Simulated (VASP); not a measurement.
VASP ran on this input.

**INCAR**
```
SYSTEM = Be2Ge
PREC = Accurate
ENCUT = 400
EDIFF = 1E-6
NELM = 100
ALGO = Normal
LREAL = .FALSE.
LASPH = .TRUE.
ISMEAR = -1
SIGMA = 0.8
GGA = PE
LMAXMIX = 4
LWAVE = .FALSE.
LCHARG = .FALSE.
ISIF = 2
```

### POSCAR
```
Be2Ge
1
    3.3816690000     0.0000000000     0.0000000000
   -1.6908350000     2.9286110000     0.0000000000
    0.0000000000     0.0000000000     5.4553340000
Ge Be
1 2
Direct
  0.0000000000   0.0000000000   0.0000000000
  0.3333330000   0.6666670000   0.2520000000
  0.6666670000   0.3333330000   0.7480000000
```

File KPOINTS:
```
Automatic mesh
0
Gamma
8 8 4
0 0 0
```

POTCAR, in this order: Ge_d Be (PBE.64 set). Program: vasp_std.

Output

**standard output**
```
 POSCAR found type information on POSCAR GeBe
 POSCAR found :  2 types and       3 ions
 Reading from existing POTCAR
 Reading from existing POTCAR
 LDA part: xc-table for (Slater+PW92), standard interpolation
 POSCAR, INCAR and KPOINTS ok, starting setup
 WAVECAR not read
 entering main loop
       N       E                     dE             d eps       ncg     rms          rms(c)
DAV:   1     0.760236268654E+02    0.76024E+02   -0.82218E+03   935   0.218E+03
DAV:   2    -0.106667306523E+01   -0.77090E+02   -0.74531E+02   955   0.395E+02
DAV:   3    -0.103091382601E+02   -0.92425E+01   -0.90335E+01  1150   0.977E+01
DAV:   4    -0.105581520259E+02   -0.24901E+00   -0.24831E+00  1050   0.182E+01
DAV:   5    -0.105632172156E+02   -0.50652E-02   -0.50508E-02  1155   0.271E+00    0.259E+00
DAV:   6    -0.103133859394E+02    0.24983E+00   -0.40743E-01  1055   0.249E+00    0.126E+00
DAV:   7    -0.102918072997E+02    0.21579E-01   -0.77493E-02  1130   0.258E+00    0.469E-01
DAV:   8    -0.102911814372E+02    0.62586E-03   -0.10606E-02  1095   0.123E+00    0.732E-02
DAV:   9    -0.102911485368E+02    0.32900E-04   -0.12918E-03  1135   0.557E-01    0.327E-02
DAV:  10    -0.102911309629E+02    0.17574E-04   -0.18099E-04  1025   0.963E-02    0.104E-02
DAV:  11    -0.102911291734E+02    0.17896E-05   -0.21285E-05  1165   0.786E-02    0.488E-03
DAV:  12    -0.102911297098E+02   -0.53638E-06   -0.30391E-06   673   0.143E-02

 -----------------------------------------------------------------------------
|                                                                             |
|           W    W    AA    RRRRR   N    N  II  N    N   GGGG   !!!           |
|           W    W   A  A   R    R  NN   N  II  NN   N  G    G  !!!           |
|           W    W  A    A  R    R  N N  N  II  N N  N  G       !!!           |
|           W WW W  AAAAAA  RRRRR   N  N N  II  N  N N  G  GGG   !            |
|           WW  WW  A    A  R   R   N   NN  II  N   NN  G    G                |
|           W    W  A    A  R    R  N    N  II  N    N   GGGG   !!!           |
|                                                                             |
|     Your highest band is occupied at some k-points! Unless you are          |
|     performing a calculation for an insulator or semiconductor, without     |
|     unoccupied bands, you have included TOO FEW BANDS!! Please increase     |
|     the parameter NBANDS in file INCAR to ensure that the highest band      |
|     is unoccupied at all k-points. It is always recommended to include      |
|     a few unoccupied bands to accelerate the convergence of                 |
|     molecular-dynamics runs (even for insulators or semiconductors),        |
|     since the presence of unoccupied bands improves wavefunction            |
|     prediction and helps to suppress 'band-crossings'.                      |
|                                                                             |
 -----------------------------------------------------------------------------

   1 F= -.10291130E+02 E0= -.89744571E+01  d E =-.263335E+01
```

### OUTCAR
```
------------------------ aborting loop because EDIFF is reached ----------------------------------------
  FORCE on cell =-STRESS in cart. coord.  units (eV):
  Direction    XX          YY          ZZ          XY          YZ          ZX
  --------------------------------------------------------------------------------------
  Total       -0.7664938     -0.7664936     -2.2152703      0.0000001      0.0000000      0.0000000
  in kB      -22.7302956    -22.7302915    -65.6936172      0.0000039      0.0000000      0.0000000
  external PRESSURE =     -37.0514014 kB  Pullay stress =       0.0000000 kB
  volume of cell :       54.03
      direct lattice vectors                 reciprocal lattice vectors
     3.381669000  0.000000000  0.000000000     0.295711969  0.170729451  0.000000000
    -1.690835000  2.928611000  0.000000000     0.000000000  0.341458801  0.000000000
     0.000000000  0.000000000  5.455334000     0.000000000  0.000000000  0.183306833
 POSITION                                       TOTAL-FORCE (eV/Angst)
 -----------------------------------------------------------------------------------
      0.00000      0.00000      0.00000        -0.000000      0.000000     -0.000000
     -0.00000      1.95241      1.37474         0.000000     -0.000000      0.460373
      1.69084      0.97620      4.08059        -0.000000      0.000000     -0.460373
 -----------------------------------------------------------------------------------
    total drift:                                0.000000      0.000000     -0.000000
  FREE ENERGIE OF THE ION-ELECTRON SYSTEM (eV)
  ---------------------------------------------------
  free  energy   TOTEN  =       -10.2911297098 eV

  energy  without entropy=       -7.6577844973  energy(sigma->0) =       -8.97445710
```
(Selected blocks of OUTCAR.)

Question: From input and log, find the fault in this run and mend it.

Answer: The cause: SIGMA is far too large. The run ends without an error. Against the sound run, the energy per atom (σ→0) drops by 0.020 eV/atom; the pressure goes up by 2.33 GPa; the largest force rises by 0.213 eV/Å. To mend it, set ISMEAR = 1, set SIGMA = 0.1.

The mended run (PBE GGA, plane waves, VASP's PBE PAW potentials (set 64)) converges, and its OSZICAR ends with
```
   1 F= -.89144827E+01 E0= -.89140579E+01  d E =-.127444E-02
```

The structure was generated: Be2Ge was put into the CdI2 type (P-3m1), which need not be its known phase. The cell was not relaxed at this level. The warning about the occupied highest band comes from the wide smearing: the mended run has the same number of bands and doesn't give it.
